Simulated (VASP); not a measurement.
A convergence study with VASP on Ti (space group no. 194 when undisturbed): a few settings are varied, all else stays as given below, so the limit is that of these other settings. One atom is moved off its site, so that forces are finite.

```yaml
crystal:
  lattice:
    - [1.46762, -2.54200, 0.00000]
    - [1.46762, 2.54200, 0.00000]
    - [0.00000, 0.00000, 4.65660]
  atoms:
    - { symbol: Ti, position: [0.33333, 0.66667, 0.26074] }
    - { symbol: Ti, position: [0.66667, 0.33333, 0.75000] }
```

Computed with LDA (Ceperley-Alder, Perdew-Zunger), VASP's LDA PAW potentials (set 64) (plane waves; VASP). The last row used: 300 eV cut-off, 13×13×7 Γ-centred mesh, Fermi-Dirac smearing of 0.10 eV, potentials Ti_sv.

| setting | E (eV/atom) | pressure (GPa) | largest force (eV/Å) | irreducible k-points |
|---|---|---|---|---|
| EDIFF = 1E-01 | -8.4948 | -8.68 | 0.090 | 126 |
| EDIFF = 1E-02 | -8.4947 | -10.01 | 0.118 | 126 |
| EDIFF = 1E-03 | -8.4948 | -8.93 | 0.132 | 126 |
| EDIFF = 1E-04 | -8.4948 | -8.52 | 0.132 | 126 |
| EDIFF = 1E-05 | -8.4948 | -8.31 | 0.132 | 126 |
| EDIFF = 1E-06 | -8.4948 | -8.24 | 0.131 | 126 |
| EDIFF = 1E-07 | -8.4948 | -8.25 | 0.132 | 126 |
| EDIFF = 1E-08 | -8.4948 | -8.25 | 0.132 | 126 |
| EDIFF = 1E-10 | -8.4948 | -8.25 | 0.132 | 126 |

Left out are rungs that failed or repeat a setting and relaxations that didn't move; long series are thinned to 24 rows.

The structure is a typed Ti crystal (space group no. 194). The cell was not relaxed at this level, it is distorted from the ideal structure.
